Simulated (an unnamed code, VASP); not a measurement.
## HfO2 (random alloy of the polar orthorhombic (Pca2_1) HfO2 with Si on Hf sites line, x = 0) in two plane-wave programs

Wanted: the spread between two codes on one cell, functional and k mesh. Of the first pair: The structure shown is the start of the unnamed-code relaxation below; VASP solves that cell, so the two are compared at the walk's first step.

Program: the unnamed code. Level of theory: plane waves, with VASP 6.6.1 beside it; PBE. Results are calculated unless marked as measured.

## 1. Set-up

The cell holds 96 atoms: 32 Hf and 64 O. Its edges and angles: a = 10.540 Å, b = 10.100 Å, c = 10.160 Å, α = 90.0°, β = 90.0°, γ = 90.0°. It derives from HfO2 (polar orthorhombic (Pca2_1) HfO2 with Si on Hf sites), repeated 2×2×2. Polar orthorhombic (Pca2_1) HfO2 with Si on Hf sites: 96 atoms, 0 of 32 Hf sites given to Si at random, cell and internal coordinates interpolated linearly between the end members (Vegard's rule); (so at first; earlier steps may have moved the atoms), displaced by a Gaussian of 0.02 A. Lattice constants are starting values near those of PBE.

## 2. The unnamed code: relaxation, PBE

The unnamed code runs on its default PAW (the set named soft_2) files.

The two programs are compared at the cell with which this relaxation starts, whose forces are those of its first step.

input.yaml reads:

```yaml
crystal:
  lattice:
    - [10.54, 0.0, 0.0]
    - [0.0, 10.1, 0.0]
    - [0.0, 0.0, 10.16]
  atoms:
    - { symbol: Hf, position: [0.01858, 0.13129, 0.12896] }
    - { symbol: Hf, position: [0.48246, 0.36921, 0.37547] }
    - { symbol: Hf, position: [0.26881, 0.36599, 0.13063] }
    - { symbol: Hf, position: [0.23403, 0.1354, 0.37594] }
    - { symbol: O, position: [0.17939, 0.03024, 0.05523] }
    - { symbol: O, position: [0.31791, 0.46866, 0.30127] }
    - { symbol: O, position: [0.43008, 0.47015, 0.05083] }
    - { symbol: O, position: [0.07217, 0.03279, 0.30399] }
    - { symbol: O, position: [0.36521, 0.23065, 0.00426] }
    - { symbol: O, position: [0.13472, 0.26747, 0.25554] }
    - { symbol: O, position: [0.11219, 0.26721, 0.00315] }
    - { symbol: O, position: [0.3849, 0.23067, 0.25448] }
    - { symbol: Hf, position: [0.01338, 0.13296, 0.63327] }
    - { symbol: Hf, position: [0.48591, 0.36712, 0.87825] }
    - { symbol: Hf, position: [0.26408, 0.37085, 0.6301] }
    - { symbol: Hf, position: [0.23329, 0.13288, 0.88413] }
    - { symbol: O, position: [0.18023, 0.03222, 0.55359] }
    - { symbol: O, position: [0.31933, 0.46674, 0.80231] }
    - { symbol: O, position: [0.4296, 0.47016, 0.55465] }
    - { symbol: O, position: [0.07177, 0.03157, 0.80474] }
    - { symbol: O, position: [0.36207, 0.23448, 0.50551] }
    - { symbol: O, position: [0.13593, 0.26897, 0.75435] }
    - { symbol: O, position: [0.11565, 0.27101, 0.5088] }
    - { symbol: O, position: [0.38385, 0.22914, 0.75351] }
    - { symbol: Hf, position: [0.0158, 0.63423, 0.13062] }
    - { symbol: Hf, position: [0.48066, 0.86689, 0.38163] }
    - { symbol: Hf, position: [0.26594, 0.86901, 0.12956] }
    - { symbol: Hf, position: [0.23412, 0.63287, 0.38081] }
    - { symbol: O, position: [0.18038, 0.53124, 0.05168] }
    - { symbol: O, position: [0.32072, 0.96924, 0.30522] }
[... 60 atom lines left out ...]
    - { symbol: O, position: [0.93159, 0.97206, 0.55449] }
    - { symbol: O, position: [0.57168, 0.52926, 0.80129] }
    - { symbol: O, position: [0.86077, 0.73444, 0.504] }
    - { symbol: O, position: [0.63916, 0.76645, 0.75364] }
    - { symbol: O, position: [0.61368, 0.76982, 0.50462] }
    - { symbol: O, position: [0.8869, 0.73203, 0.75485] }
kpoints:
  mp_grid: { grid: [2, 2, 2] }
hamiltonian:
  xc: pbe
scf:
  occupations: { method: fermi_dirac, width: 0.025 }
output:
  forces: true
relax:
  f_tol: 0.04
  max_steps: 150
  cell: {}
```

Command:

```console
dft run input.yaml --threads 11 --pin off --max-ram 102400MiB --backend cuda --events-out ev --progress --plain --runs-dir out
```

Numbers of over 12 decimals in the logs are rounded to 6 here.

What it wrote:

```text
Engine: dft, x86_64-unknown-linux-gnu
Pseudopotentials: kind: paw
Pseudopotential: Hf, paw, valence charge 26, recommended cutoff 420 eV (normal), Hf.paw
Pseudopotential: O, paw, valence charge 6, recommended cutoff 420 eV (normal), O.paw
Functional definition: PBE
  parameter kappa = 0.804
  parameter beta = 0.066725
  exchange = pbe_x(kappa = kappa, mu = beta*pi^2/3)
  correlation = pbe_c(beta = beta)
device memory: the entry about to start is reckoned to put 33.8 GiB on a device that reports 78.6 GiB free
GPU FFT provider: cuFFT
GPU libraries: cuBLAS 13.8.2, cuFFT 12.4.0, cuSOLVER 12.3.4
Crystal: 96 atoms, lattice volume = 1081.573 Å³
Basis set: ecut = 420 eV, 21119 PW (Γ), exchange–correlation on 144×144×144 points (8 copies of the dense FFT grid, shifted against one another)
Bands: 730, of which v1, the nominal top of the filled ones, is band 608 counted from 1 (607 counted from 0)
Symmetry: 1 space group operations
Space group: P1 (ITA 1), of the structure as read, at distance tolerance 1.0e-4 Å
k-points: 8
Non-local potential: Hf, projectors of the file, l = 0: 3, l = 1: 2, l = 2: 2, l = 3: 3
Non-local potential: O, projectors of the file, l = 0: 2, l = 1: 2, l = 2: 1
PAW form: soft (Blöchl's): semilocal exchange-correlation on the pseudo side does not see the compensation charge
PAW one-centre angular grid: Hf, 590 points (default); XC on 64 Gauss nodes
PAW one-centre angular grid: O, 110 points (default); XC on 64 Gauss nodes
Initial density: superposition of atomic densities (neutral atoms: chi_scale 0, normalization atom), corrected by the library's trained network
Initial wavefunctions: pseudopotential atomic-orbital guess
GPU buffer pool allocated for 373248 grid points (all kernels)
GPU transforms: local potential and band sums: pruned to the plane-wave sphere, on 72×72×72
Functional: x = pbe(κ = 0.804, μ = 0.219515), c = pbe(β = 0.066725)
SCF iter   1: F=—  HF=-539569.891622 eV  |F-HF|=—  |Δ(HF+E_count)|=         —  Δρ=3.62e-3  dr2=1.16e-1  ethr=1.77e-3  ⟨swp⟩=5.0  Hψ=17449  notcnv=0  defer=467
preconditioner: auto → Resta (q_TF=auto, 2.782 Å⁻¹)  ε∞=5.5  [insulator: Δε(μ)=4.309 eV  Ē_g=18.040 eV  σ=0.025 eV  W_gap=1.00  n_scr=404 (ndim 8)  ℏωp=38.3 eV  f_vac=0.046  D(μ)=0.00/eV (n_scr^D=0)  ε∞_Penn≈5.5]
SCF iter   2: F=—  HF=-539569.886746 eV  |F-HF|=—  |Δ(HF+E_count)|=   4.88e-3  Δρ=1.68e-3  dr2=1.35e-2  ethr=9.52e-6  ⟨swp⟩=2.0  Hψ=10633  notcnv=0  defer=903
SCF iter   3: F=—  HF=-539569.897276 eV  |F-HF|=—  |Δ(HF+E_count)|=   1.05e-2  Δρ=8.10e-4  dr2=4.73e-3  ethr=1.11e-6  ⟨swp⟩=2.0  Hψ=6467  notcnv=0  defer=903
SCF iter   4: F=—  HF=-539569.904675 eV  |F-HF|=—  |Δ(HF+E_count)|=   7.40e-3  Δρ=1.34e-4  dr2=2.30e-4  ethr=3.89e-7  ⟨swp⟩=2.0  Hψ=9465  notcnv=0  defer=903
SCF iter   5: F=—  HF=-539569.892412 eV  |F-HF|=—  |Δ(HF+E_count)|=   1.23e-2  Δρ=8.98e-5  dr2=7.29e-5  ethr=1.89e-8  ⟨swp⟩=2.0  Hψ=9801  notcnv=0  defer=903
SCF iter   6: F=—  HF=-539569.902076 eV  |F-HF|=—  |Δ(HF+E_count)|=   9.66e-3  Δρ=2.82e-5  dr2=7.36e-6  ethr=6.00e-9  ⟨swp⟩=2.0  Hψ=9801  notcnv=0  defer=903
SCF iter   7: F=—  HF=-539569.901234 eV  |F-HF|=—  |Δ(HF+E_count)|=   8.43e-4  Δρ=1.13e-5  dr2=1.08e-6  ethr=6.05e-10  ⟨swp⟩=2.0  Hψ=9794  notcnv=0  defer=903
SCF iter   8: F=—  HF=-539569.901234 eV  |F-HF|=—  |Δ(HF+E_count)|=   2.04e-7  Δρ=4.82e-6  dr2=2.04e-7  ethr=8.90e-11  ⟨swp⟩=2.0  Hψ=8777  notcnv=0  defer=903
SCF iter   9: F=-539569.901234 eV  HF=-539569.901234 eV  |F-HF|=1.12e-8  |Δ(HF+E_count)|=   6.59e-8  Δρ=1.26e-6  dr2=1.66e-8  ethr=8.22e-12  ⟨swp⟩=4.2  Hψ=18670  notcnv=0
SCF 1 converged in 9 iterations: F = -539569.901234 eV  dr2 = 1.66e-8
  greatest PAW one-centre occupation: 0.999 electrons in one spin orbital (limit 2), on the Hf atom at site 72 (counted from 0), in its partial waves of l = 0
relax step   1: F+E_penalty+E_count = -539569.90123412 eV  Δ(F+E_penalty+E_count) = +0.000e0 eV  max|allowed force component| = 1.553e0 eV/Å  Δτ_max = 0.0000 Å  P = +3.937 GPa  Ω = 1081.573 Å³  (9 SCF iters, dr2 threshold 1.00e-7 eV, accepted)
device memory: the entry about to start is reckoned to put 32.0 GiB (of the 33.8 GiB reckoned in all, the device holds 1.8 GiB already) on a device that reports 76.7 GiB free
GPU FFT provider: cuFFT
GPU libraries: cuBLAS 13.8.2, cuFFT 12.4.0, cuSOLVER 12.3.4
Crystal: 96 atoms, lattice volume = 1101.338 Å³
Basis set: ecut = 420 eV, 21473 PW (Γ), exchange–correlation on 144×144×144 points (8 copies of the dense FFT grid, shifted against one another)
Initial density: handed on by an earlier stage of this run
Initial wavefunctions: those handed on with the density
GPU buffer pool allocated for 373248 grid points (all kernels)
GPU transforms: local potential and band sums: pruned to the plane-wave sphere, on 72×72×72
iter 1 solved again at ethr=7.15e-5 eV; its pass at ethr=3.10e-3 eV (dr2=8.69e-1 eV) is discarded
[...]
--- Relaxed structure (6 steps of the walk, 6 accepted, 2 SCFs on fresh bases) ---
  F+E_penalty+E_count = -539571.18774403 eV   max|allowed force component| = 1.713e-3 eV/Å   (the final SCF, on the basis selected at the relaxed cell)
  cell:  # Å, volume = 1095.1758 Å³
    - [10.587834, 1.009025043112566e-5, 2.2664320356440677e-5]
    - [9.669025555442995e-6, 10.138401, 3.4961905290295886e-5]
    - [2.1847200647195188e-5, 3.516959977716893e-5, 10.202514]
  atoms:
    - { symbol: Hf, position: [0.016348, 0.133342, 0.128249] }
    - { symbol: Hf, position: [0.483744, 0.367036, 0.378250] }
    - { symbol: Hf, position: [0.266344, 0.367043, 0.128247] }
    - { symbol: Hf, position: [0.233743, 0.133338, 0.378253] }
    - { symbol: O, position: [0.182746, 0.033989, 0.056645] }
    - { symbol: O, position: [0.317340, 0.466395, 0.306646] }
    - { symbol: O, position: [0.432745, 0.466399, 0.056641] }
    - { symbol: O, position: [0.067340, 0.033989, 0.306644] }
    - { symbol: O, position: [0.364636, 0.231593, 0.00331775] }
    - { symbol: O, position: [0.135451, 0.268797, 0.253334] }
    - { symbol: O, position: [0.114635, 0.268800, 0.00333181] }
    - { symbol: O, position: [0.385449, 0.231588, 0.253319] }
    - { symbol: Hf, position: [0.016347, 0.133338, 0.628246] }
    - { symbol: Hf, position: [0.483743, 0.367039, 0.878242] }
    - { symbol: Hf, position: [0.266345, 0.367037, 0.628246] }
    - { symbol: Hf, position: [0.233745, 0.133340, 0.878247] }
    - { symbol: O, position: [0.182748, 0.033985, 0.556643] }
    - { symbol: O, position: [0.317342, 0.466402, 0.806645] }
    - { symbol: O, position: [0.432749, 0.466402, 0.556645] }
    - { symbol: O, position: [0.067339, 0.033992, 0.806645] }
    - { symbol: O, position: [0.364636, 0.231595, 0.503319] }
    - { symbol: O, position: [0.135451, 0.268804, 0.753331] }
    - { symbol: O, position: [0.114640, 0.268800, 0.503334] }
    - { symbol: O, position: [0.385452, 0.231591, 0.753318] }
    - { symbol: Hf, position: [0.016344, 0.633341, 0.128249] }
    - { symbol: Hf, position: [0.483744, 0.867036, 0.378249] }
    - { symbol: Hf, position: [0.266348, 0.867041, 0.128249] }
    - { symbol: Hf, position: [0.233741, 0.633338, 0.378248] }
    - { symbol: O, position: [0.182752, 0.533993, 0.056652] }
    - { symbol: O, position: [0.317340, 0.966399, 0.306640] }
    - { symbol: O, position: [0.432745, 0.966404, 0.056638] }
    - { symbol: O, position: [0.067340, 0.533988, 0.306650] }
    - { symbol: O, position: [0.364634, 0.731594, 0.00331842] }
    - { symbol: O, position: [0.135452, 0.768799, 0.253333] }
    - { symbol: O, position: [0.114632, 0.768799, 0.00333003] }
    - { symbol: O, position: [0.385452, 0.731588, 0.253321] }
    - { symbol: Hf, position: [0.016343, 0.633339, 0.628256] }
    - { symbol: Hf, position: [0.483746, 0.867037, 0.878251] }
    - { symbol: Hf, position: [0.266343, 0.867037, 0.628250] }
    - { symbol: Hf, position: [0.233743, 0.633338, 0.878256] }
[...]
- { symbol: Hf, position: [0.516344, 0.133341, 0.128249] }
    - { symbol: Hf, position: [0.983747, 0.367037, 0.378245] }
    - { symbol: Hf, position: [0.766348, 0.367039, 0.128246] }
    - { symbol: Hf, position: [0.733742, 0.133336, 0.378247] }
[...]
- { symbol: Hf, position: [0.516345, 0.133337, 0.628250] }
    - { symbol: Hf, position: [0.983745, 0.367038, 0.878245] }
    - { symbol: Hf, position: [0.766342, 0.367033, 0.628244] }
    - { symbol: Hf, position: [0.733740, 0.133342, 0.878249] }
[...]
- { symbol: Hf, position: [0.516347, 0.633337, 0.128254] }
    - { symbol: Hf, position: [0.983746, 0.867040, 0.378250] }
    - { symbol: Hf, position: [0.766340, 0.867041, 0.128251] }
    - { symbol: Hf, position: [0.733748, 0.633339, 0.378251] }
[...]
- { symbol: Hf, position: [0.516348, 0.633334, 0.628252] }
    - { symbol: Hf, position: [0.983746, 0.867045, 0.878251] }
    - { symbol: Hf, position: [0.766343, 0.867040, 0.628252] }
    - { symbol: Hf, position: [0.733746, 0.633341, 0.878252] }
    - { symbol: O, position: [0.682751, 0.533987, 0.556651] }
    - { symbol: O, position: [0.817345, 0.966406, 0.806642] }
    - { symbol: O, position: [0.932750, 0.966404, 0.556642] }
    - { symbol: O, position: [0.567340, 0.533989, 0.806647] }
    - { symbol: O, position: [0.864628, 0.731594, 0.503327] }
    - { symbol: O, position: [0.635463, 0.768797, 0.753332] }
    - { symbol: O, position: [0.614630, 0.768793, 0.503333] }
    - { symbol: O, position: [0.885459, 0.731599, 0.753328] }
```

Wall time 18 s (1 × NVIDIA H100 80GB HBM3 with 11 threads of AMD EPYC 7R13 (Zen 3), shared host); peak memory 1.6 GiB.

Reading the cycles: dr2 is the Hartree energy of the density residual (eV), the measure of convergence; HF is the Harris–Foulkes estimate of the energy, which meets the free energy F at convergence.

## 3. VASP: single point, PBE, start cell, pair 1

The same cell, functional, mesh and smearing now go to VASP, with its own data sets.

Lines of VASP's logs that name or quote its potential files are left out.

INCAR reads:

```
SYSTEM = HfO2
PREC = Accurate
ENCUT = 520
EDIFF = 1E-06
NELM = 120
ISMEAR = -1
SIGMA = 0.025
LREAL = Auto
ALGO = Normal
GGA = PE
NBANDS = 419
LASPH = .TRUE.
LORBIT = 11
LWAVE = .FALSE.
LCHARG = .FALSE.
ISIF = 2
GGA_COMPAT = .FALSE.
EFERMI = MIDGAP
```

POSCAR reads:

```
HfO2
1.0
   10.5400000000      0.0000000000      0.0000000000
    0.0000000000     10.1000000000      0.0000000000
    0.0000000000      0.0000000000     10.1600000000
Hf O
32 64
Direct
    0.0185768501      0.1312871287      0.1289566929
    0.4824573055      0.3692079208      0.3754724409
    0.2688140417      0.3659900990      0.1306299213
    0.2340322581      0.1353960396      0.3759448819
    0.0133776091      0.1329603960      0.6332677165
    0.4859108159      0.3671188119      0.8782480315
    0.2640796964      0.3708514851      0.6300984252
    0.2332922201      0.1328811881      0.8841338583
    0.0157969639      0.6342277228      0.1306200787
    0.4806641366      0.8668910891      0.3816338583
    0.2659392789      0.8690099010      0.1295570866
    0.2341176471      0.6328712871      0.3808070866
    0.0149905123      0.6325643564      0.6273031496
    0.4851043643      0.8691782178      0.8783070866
    0.2661669829      0.8649009901      0.6299212598
    0.2314326376      0.6347227723      0.8807972441
    0.5164990512      0.1327722772      0.1301476378
    0.9856736243      0.3679603960      0.3813385827
    0.7649146110      0.3626831683      0.1320374016
    0.7386527514      0.1333663366      0.3798031496
    0.5130929791      0.1331188119      0.6309940945
    0.9869544592      0.3672772277      0.8787795276
    0.7665654649      0.3679801980      0.6305511811
    0.7343643264      0.1348019802      0.8807283465
    0.5166793169      0.6316435644      0.1327657480
    0.9847438330      0.8707029703      0.3809940945
    0.7684629981      0.8677227723      0.1275984252
    0.7391461101      0.6314158416      0.3796062992
    0.5101992410      0.6363366337      0.6307185039
    0.9825237192      0.8715643564      0.8811515748
[... 60 atom lines left out ...]
    0.9315939279      0.9720594059      0.5544881890
    0.5716793169      0.5292574257      0.8012893701
    0.8607685009      0.7344356436      0.5039960630
    0.6391555977      0.7664455446      0.7536417323
    0.6136812144      0.7698217822      0.5046161417
    0.8868975332      0.7320297030      0.7548523622
```

KPOINTS reads:

```
Automatic mesh
0
Gamma
2 2 2
0 0 0
```

Potentials, in the order of the species: Hf_pv and O (PBE family, release 64).

Command:

```console
export OMP_NUM_THREADS=3
mpirun -np 1 vasp_std
```

What it wrote:

```text
[banner, memory and clock lines left out]
running    1 mpi-ranks, on    1 nodes
[...]
Offloading initialized ...    1 GPUs detected
[...]
LDA part: xc-table for (Slater+PW92), standard interpolation
 POSCAR, INCAR and KPOINTS ok, starting setup
[...]
entering main loop
       N       E                     dE             d eps       ncg     rms          rms(c)
DAV:   1     0.503655080165E+04    0.50366E+04   -0.40048E+05  6704   0.169E+03
DAV:   2    -0.739308508365E+03   -0.57759E+04   -0.55636E+04  8000   0.450E+02
DAV:   3    -0.114068681518E+04   -0.40138E+03   -0.39890E+03  7712   0.105E+02
DAV:   4    -0.114913281009E+04   -0.84460E+01   -0.84131E+01  7736   0.160E+01
[...]
DAV:  15    -0.972801461083E+03   -0.27939E-04   -0.60144E-05  8568   0.156E-02    0.755E-02
DAV:  16    -0.972801458642E+03    0.24416E-05   -0.79486E-06  7600   0.626E-03    0.193E-02
DAV:  17    -0.972801458450E+03    0.19194E-06   -0.98928E-07  4296   0.183E-03
   1 F= -.97280146E+03 E0= -.97280146E+03  d E =0.000000E+00
```

Hardware: 1 × NVIDIA H100 80GB HBM3 (shared with other runs) with 1 MPI rank × 3 threads of AMD EPYC 7R13 (Zen 3), shared host.

OUTCAR, selected parts (step 3):

```text
  FREE ENERGIE OF THE ION-ELECTRON SYSTEM (eV)
  ---------------------------------------------------
  free  energy   TOTEN  =      -972.8014584498 eV

  energy  without entropy=     -972.8014584498  energy(sigma->0) =     -972.80145845
```

The run ends at a pressure of 0.68 GPa, with forces up to 1.7 eV/Å.

## 4. Side by side

Known differences besides the potentials themselves: the data sets hold 1216 valence electrons in the unnamed code (on its default PAW (the set named soft_2) files) and 704 in VASP; the cutoff is 420 eV in the unnamed code and 520 eV in VASP (PREC = Accurate, projectors in real space). Total energies have different zeros and are not compared.

Forces on 9 of the 96 atoms, those with the largest forces and the largest differences (eV/Å; atoms numbered as in POSCAR):

| atom | unnamed code x, y, z | VASP x, y, z |
| --- | --- | --- |
| Hf2 | 0.452, -0.813, 1.416 | 0.410, -0.789, 1.430 |
| Hf4 | 0.388, -0.231, 1.440 | 0.343, -0.239, 1.455 |
| Hf8 | 0.566, 0.007, -1.457 | 0.514, 0.003, -1.409 |
| Hf10 | 1.315, 0.367, -0.757 | 1.254, 0.381, -0.712 |
| Hf14 | 0.193, -0.448, 0.618 | 0.124, -0.420, 0.650 |
| Hf16 | 0.519, -0.287, -0.289 | 0.463, -0.293, -0.236 |
| Hf19 | 0.461, 0.888, -1.188 | 0.488, 0.890, -1.114 |
| Hf20 | -1.553, -0.075, -0.044 | -1.570, -0.080, 0.011 |
| O77 | 0.990, 1.087, 0.970 | 0.960, 1.116, 0.936 |

The forces differ by 27 meV/Å r.m.s., which is 6.0 % of the r.m.s. force of 0.456 eV/Å (both taken over all components).

(Part 1 of 2 ends here.)

[Lines on the potential files, build, host, timing and source positions are cut from VASP's logs without a mark.]

[Logs are printed without paths, hosts, clocks, repeated set-up lines and the standing remarks that a program may print on its own settings, such as how far it seeks lower states.]

[Hosts, paths, dates, database ids (printed as entryN), source tags and the programs' standing remarks are cut or masked in the printed files.]

[VASP runs that did not converge can be left out without a line of their own.]
